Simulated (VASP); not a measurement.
# YSb (P4_2/mmc) in VASP: single point with PBE

Aim: the single point of YSb with PBE.

Everything below comes from runs of VASP 6.6.1. Logs are shortened: lines on timing, memory, paths and dates and some standing lists are left out, and cuts for length are marked.

**1. The cell of the first run**

It takes space group P4_2/mmc (No. 131, tetragonal). The conventional cell has a = 4.305 Å, b = 4.305 Å, c = 8.514 Å, α = 90.00°, β = 90.00°, γ = 90.00°. Around Y (site symmetry mmm) lie 4 Sb at 3.03 Å. Sb (site symmetry -4m2) has 4 Y at 3.03 Å as nearest neighbours.

The cell was built by a generator and needn't be a form met in nature.

**2. Single point, PBE (ordered vacancies on the anion sites of fluorite (P4_2/mmc, No. 131))**

INCAR reads:

```
PREC = Accurate ; ENCUT = 520
EDIFF = 1E-6 ; ISMEAR = 0
SIGMA = 0.1 ; LREAL = F
LASPH = T ; NELM = 100
ALGO = Fast ; ISIF = 2
LWAVE = F ; LCHARG = T
GGA = PE ; LELF = T
LVHAR = T ; NBANDS = 24
```

KPOINTS reads:

```
Automatic mesh
0
Gamma
  10 10 6
```

POSCAR reads:

```
YSb
1.0
    4.3046553379      0.0000000000      0.0000000000
    0.0000000000      4.3046553379      0.0000000000
    0.0000000000      0.0000000000      8.5140371452
Y Sb
2 2
Direct
    0.0000000000      0.5000000000      0.0000000000
    0.5000000000      0.0000000000      0.5000000000
    0.5000000000      0.5000000000      0.2500000000
    0.5000000000      0.5000000000      0.7500000000
```

Potentials or basis: VASP PAW PBE potentials, release 64 (Y_sv, Sb).

On the command line:

```sh
$ cat potpaw_PBE.64/Y_sv/POTCAR potpaw_PBE.64/Sb/POTCAR > POTCAR
$ mpirun -np 1 vasp_std > vasp.out
```

OUTCAR:

```text
PREC = Accurate
   ENCUT = 520
   EDIFF = 1E-6
   ISMEAR = 0
   LREAL = F
   LASPH = T
   NELM = 100
   ISIF = 2
   GGA = PE

 ion  position               nearest neighbor table
   1  0.000  0.500  0.000-   3 3.03   4 3.03   3 3.03   4 3.03
   2  0.500  0.000  0.500-   3 3.03   4 3.03   3 3.03   4 3.03
   3  0.500  0.500  0.250-   1 3.03   2 3.03   2 3.03   1 3.03
   4  0.500  0.500  0.750-   1 3.03   2 3.03   2 3.03   1 3.03

  LATTYP: Found a simple tetragonal cell.
 ALAT       =     4.3046553379
 C/A-ratio  =     1.9778673266

  Lattice vectors:

 A1 = (   4.3046553379,   0.0000000000,   0.0000000000)
 A2 = (   0.0000000000,   4.3046553379,   0.0000000000)
 A3 = (   0.0000000000,   0.0000000000,   8.5140371452)

Analysis of symmetry for initial positions (statically):
=====================================================================
 Subroutine PRICEL returns:
 Original cell was already a primitive cell.

 Routine SETGRP: Setting up the symmetry group for a
 simple tetragonal supercell.

 Subroutine GETGRP returns: Found 16 space group operations
 (whereof  8 operations were pure point group operations)
 out of a pool of 16 trial point group operations.

The static configuration has the point symmetry D_2h.
 The point group associated with its full space group is D_4h.

Analysis of symmetry for dynamics (positions and initial velocities):
=====================================================================
 Subroutine PRICEL returns:
 Original cell was already a primitive cell.

 Routine SETGRP: Setting up the symmetry group for a
 simple tetragonal supercell.

 Subroutine GETGRP returns: Found 16 space group operations
 (whereof  8 operations were pure point group operations)
 out of a pool of 16 trial point group operations.

The dynamic configuration has the point symmetry D_2h.
 The point group associated with its full space group is D_4h.

 Subroutine INISYM returns: Found 16 space group operations
 (whereof  8 operations are pure point group operations),
 and found     1 'primitive' translations

----------------------------------------------------------------------------------------

                                     Primitive cell

  volume of cell :     157.7656

  direct lattice vectors                    reciprocal lattice vectors
     4.304655338  0.000000000  0.000000000     0.232306636  0.000000000  0.000000000
     0.000000000  4.304655338  0.000000000     0.000000000  0.232306636  0.000000000
     0.000000000  0.000000000  8.514037145     0.000000000  0.000000000  0.117453093

  length of vectors
     4.304655338  4.304655338  8.514037145     0.232306636  0.232306636  0.117453093

  position of ions in fractional coordinates (direct lattice)
     0.000000000  0.500000000  0.000000000
     0.500000000  0.000000000  0.500000000
     0.500000000  0.500000000  0.250000000
     0.500000000  0.500000000  0.750000000

  ion indices of the primitive-cell ions
   primitive index   ion index
                 1           1
                 2           2
                 3           3
                 4           4

----------------------------------------------------------------------------------------

 KPOINTS: Automatic mesh

Automatic generation of k-mesh.
 Grid dimensions read from file:
 generate k-points for:   10   10    6

 Generating k-lattice:

  Cartesian coordinates                     Fractional coordinates (reciprocal lattice)
     0.023230664  0.000000000  0.000000000     0.100000000  0.000000000  0.000000000
     0.000000000  0.023230664  0.000000000     0.000000000  0.100000000  0.000000000
     0.000000000  0.000000000  0.019575516     0.000000000  0.000000000  0.166666667

  Length of vectors
     0.023230664  0.023230664  0.019575516

  Shift w.r.t. Gamma in fractional coordinates (k-lattice)
     0.000000000  0.000000000  0.000000000

 Subroutine IBZKPT returns following result:
 ===========================================

 Found     84 irreducible k-points:

 Following reciprocal coordinates:
            Coordinates               Weight
  0.000000  0.000000  0.000000      1.000000
  0.100000  0.000000  0.000000      4.000000
  0.200000  0.000000  0.000000      4.000000
  0.300000  0.000000  0.000000      4.000000
  0.400000  0.000000  0.000000      4.000000
  0.500000  0.000000  0.000000      2.000000
[... 16 lines left out ...]
  0.100000  0.000000  0.166667      8.000000
  0.200000  0.000000  0.166667      8.000000
 [... further k-points ...]
   k-points           NKPTS =     84   k-points in BZ     NKDIM =     84   number of bands    NBANDS=     24
   number of dos      NEDOS =    301   number of ions     NIONS =      4
   total plane-waves  NPLWV =  65536
   dimension x,y,z NGX =    32 NGY =   32 NGZ =   64
   dimension x,y,z NGXF=    64 NGYF=   64 NGZF=  128
   ions per type =               2   2
   NGX,Y,Z   is equivalent  to a cutoff of  12.36, 12.36, 12.50 a.u.
   NGXF,Y,Z  is equivalent  to a cutoff of  24.72, 24.72, 24.99 a.u.
 SYSTEM =  unknown system
   PREC   = accura    normal or accurate (medium, high low for compatibility)
   ISTART =      0    job   : 0-new  1-cont  2-samecut
   ICHARG =      2    charge: 1-file 2-atom 10-const
   ISPIN  =      1    spin polarized calculation?
   LNONCOLLINEAR =      F non collinear calculations
   LSORBIT =      F    spin-orbit coupling
   LASPH  =      T    aspherical Exc in radial PAW
   ENCUT  =  520.0 eV  38.22 Ry    6.18 a.u.   8.00  8.00 15.83*2*pi/ulx,y,z
   NELM   =    100;   NELMIN=  2; NELMDL= -5     # of ELM steps
   EDIFF  = 0.1E-05   stopping-criterion for ELM
   LREAL  =      F    real-space projection
   EDIFFG = 0.1E-04   stopping-criterion for IOM
   NSW    =      0    number of steps for IOM
   IBRION =     -1    ionic relax: 0-MD 1-quasi-New 2-CG
   NFREE  =      0    steps in history (QN), initial steepest desc. (CG)
   ISIF   =      2    stress and relaxation
   ISYM   =      2    0-nonsym 1-usesym 2-fastsym
   POTIM  = 0.5000    time-step for ionic-motion
   TEBEG  =    0.0;   TEEND  =   0.0 temperature during run
   PSTRESS=    0.0 pullay stress
   NELECT =      32.0000    total number of electrons
   NUPDOWN=      -1.0000    fix difference up-down
   EMIN   =  10.00;   EMAX   =-10.00  energy-range for DOS
   EFERMI =   0.00;   METHOD = LEGACY
   ISMEAR =     0;   SIGMA  =   0.10  broadening in eV -4-tet -1-fermi 0-gaus
   EFERMI_NEDOS =   21; number of points for ismear=-14 and -15
   IALGO  =     68    algorithm
   IMIX   =      4    mixing-type and parameters
     AMIX     =   0.40;   BMIX     =  1.00
     AMIX_MAG =   1.60;   BMIX_MAG =  1.00
  volume/ion in A,a.u.               =      39.44       266.16
  Fermi-wavevector in a.u.,A,eV,Ry     =   0.961880  1.817689 12.588279  0.925212
  Thomas-Fermi vector in A             =   2.091290
   LORBIT       =      0    0 simple, 1 ext, 2 COOP (PROOUT), +10 PAW based schemes
   GGA     = PE    functional components
   LHFCALC =     F    Hartree Fock is set to
   AEXX    =    0.0000 exact exchange contribution
   IVDW    =     0    specifies the selected vdW correction
   LEPSILON=     F    determine dielectric tensor
   LRPA    =     F    only Hartree local field effects (RPA)
 non-spin polarized calculation
 RMM-DIIS sequential band-by-band and
 Gauss-broadening in eV      SIGMA  =   0.10
  energy-cutoff  :      520.00
  volume of cell :      157.77
 maximum number of plane-waves:      4320
   NGX = 17   NGY = 17   NGZ = 31

 number of electron      32.0000001 magnetization

 Free energy of the ion-electron system (eV)
  ---------------------------------------------------
  ext. energy  EPLUGINS =         0.00000000
  ---------------------------------------------------
  free energy    TOTEN  =       -22.22980775 eV

  energy without entropy =      -22.21022249  energy(sigma->0) =      -22.22001512

 E-fermi :   3.2151     XC(G=0):  -8.3415

 val. band max:        3.2142475098   @ k =   0.3000   0.0000   0.0000
 cond. band min:       3.2179455322   @ k =   0.3000   0.0000   0.3333
 fundamental gap:      0.0036980224
 Fermi energy:         3.2151426554

 k-point     1 :       0.0000    0.0000    0.0000
  band No.  band energies     occupation
      1     -40.3050      2.00000
      2     -40.3044      2.00000
      3     -20.4477      2.00000
      4     -20.4477      2.00000
      5     -20.2154      2.00000
      6     -20.1877      2.00000
[... 16 lines left out ...]
     23       5.6202      0.00000
     24       6.7419      0.00000

 k-point     2 :       0.1000    0.0000    0.0000
  band No.  band energies     occupation
      1     -40.3048      2.00000
      2     -40.3042      2.00000
      3     -20.4515      2.00000
      4     -20.4473      2.00000
      5     -20.2138      2.00000
      6     -20.1875      2.00000
[... 16 lines left out ...]
     23       5.5246      0.00000
     24       5.7452      0.00000

 k-point     3 :       0.2000    0.0000    0.0000
  band No.  band energies     occupation
      1     -40.3043      2.00000
      2     -40.3038      2.00000
      3     -20.4617      2.00000
      4     -20.4464      2.00000
      5     -20.2098      2.00000
      6     -20.1870      2.00000
[... 16 lines left out ...]
     23       5.3697      0.00000
     24       5.8029      0.00000

 k-point     4 :       0.3000    0.0000    0.0000
  band No.  band energies     occupation
      1     -40.3037      2.00000
      2     -40.3032      2.00000
      3     -20.4741      2.00000
      4     -20.4453      2.00000
      5     -20.2044      2.00000
      6     -20.1952      2.00000
[... 16 lines left out ...]
     23       5.6977      0.00000
     24       5.9007      0.00000

 k-point     5 :       0.4000    0.0000    0.0000
  band No.  band energies     occupation
      1     -40.3032      2.00000
      2     -40.3027      2.00000
      3     -20.4841      2.00000
      4     -20.4444      2.00000
      5     -20.2107      2.00000
      6     -20.1997      2.00000
[... 451 lines left out ...]
 k-point    22 :       0.0000    0.0000    0.1667
  band No.  band energies     occupation
      1     -40.3050      2.00000
      2     -40.3044      2.00000
      3     -20.4477      2.00000
      4     -20.4477      2.00000
      5     -20.2135      2.00000
      6     -20.1895      2.00000
[... 16 lines left out ...]
     23       5.6273      0.00000
     24       6.8400      0.00000

 k-point    23 :       0.1000    0.0000    0.1667
  band No.  band energies     occupation
      1     -40.3048      2.00000
      2     -40.3043      2.00000
      3     -20.4515      2.00000
      4     -20.4473      2.00000
      5     -20.2121      2.00000
      6     -20.1893      2.00000
[... 16 lines left out ...]
     23       5.5522      0.00000
     24       5.7671      0.00000

 k-point    24 :       0.2000    0.0000    0.1667
  band No.  band energies     occupation
      1     -40.3043      2.00000
      2     -40.3038      2.00000
      3     -20.4617      2.00000
      4     -20.4464      2.00000
      5     -20.2084      2.00000
      6     -20.1888      2.00000
[... 16 lines left out ...]
     23       5.5538      0.00000
     24       5.8305      0.00000

 [... further k-points ...]
[... 5 lines left out ...]
  --------------------------------------------------------------------------------------
  -------------------------------------------------------------------------------------
  Total       -0.0005605     -0.0005605      0.0456427      0.0000000      0.0000000      0.0000000
  in kB       -0.0056920     -0.0056920      0.4635208      0.0000000      0.0000000      0.0000000
  external PRESSURE =       0.1507123 kB  Pullay stress =       0.0000000 kB

 VOLUME and BASIS-vectors are now :
 -----------------------------------------------------------------------------
  energy-cutoff  :      520.00
  volume of cell :      157.77
      direct lattice vectors                 reciprocal lattice vectors
     4.304655338  0.000000000  0.000000000     0.232306636  0.000000000  0.000000000
     0.000000000  4.304655338  0.000000000     0.000000000  0.232306636  0.000000000
     0.000000000  0.000000000  8.514037145     0.000000000  0.000000000  0.117453093

 POSITION                                       TOTAL-FORCE (eV/Angst)
 -----------------------------------------------------------------------------------
      0.00000      2.15233      0.00000         0.000000     -0.000000     -0.000000
      2.15233      0.00000      4.25702         0.000000     -0.000000     -0.000000
      2.15233      2.15233      2.12851         0.000000      0.000000      0.000000
      2.15233      2.15233      6.38553        -0.000000     -0.000000      0.000000
 -----------------------------------------------------------------------------------
    total drift:                                0.000000      0.000000     -0.000000

  FREE ENERGIE OF THE ION-ELECTRON SYSTEM (eV)
  ---------------------------------------------------
  free  energy   TOTEN  =       -22.2298077507 eV

  energy  without entropy=      -22.2102224922  energy(sigma->0) =      -22.22001512
```

It took 5.4 min on 1 thread of AMD EPYC 9R45 (Zen 5), shared host; peak memory 0.43 GiB.

Results:

| Quantity | Value |
| --- | --- |
| Free energy | -22.2298 eV |
| Pressure | 0.0 GPa |
| Band gap on the k mesh | none (metal or under the smearing width) |

Levels at points of the mesh, in eV from the Fermi level:
| k point | band 13 | band 14 | band 15 | band 16 | band 17 | band 18 | band 19 | band 20 |
| --- | --- | --- | --- | --- | --- | --- | --- | --- |
| (0.00, 0.00, 0.00) | -1.17 | -0.68 | -0.11 | 0.09 | 0.15 | 0.15 | 0.35 | 1.48 |
| (0.50, 0.00, 0.00) | -2.30 | -0.80 | -0.78 | -0.08 | -0.01 | 1.24 | 1.44 | 1.63 |
| (0.50, 0.50, 0.00) | -1.62 | -1.56 | -1.29 | -1.29 | 0.08 | 0.69 | 0.69 | 0.99 |
| (0.00, 0.00, 0.50) | -1.09 | -1.09 | -0.38 | -0.38 | -0.14 | -0.14 | 1.43 | 1.43 |
| (0.50, 0.00, 0.50) | -2.48 | -1.15 | -1.05 | 0.05 | 0.80 | 1.19 | 1.48 | 1.53 |
| (0.50, 0.50, 0.50) | -2.16 | -2.16 | -1.59 | -1.59 | 0.40 | 0.40 | 1.60 | 1.60 |

Spin-orbit coupling is left out, which matters for the levels of Sb.
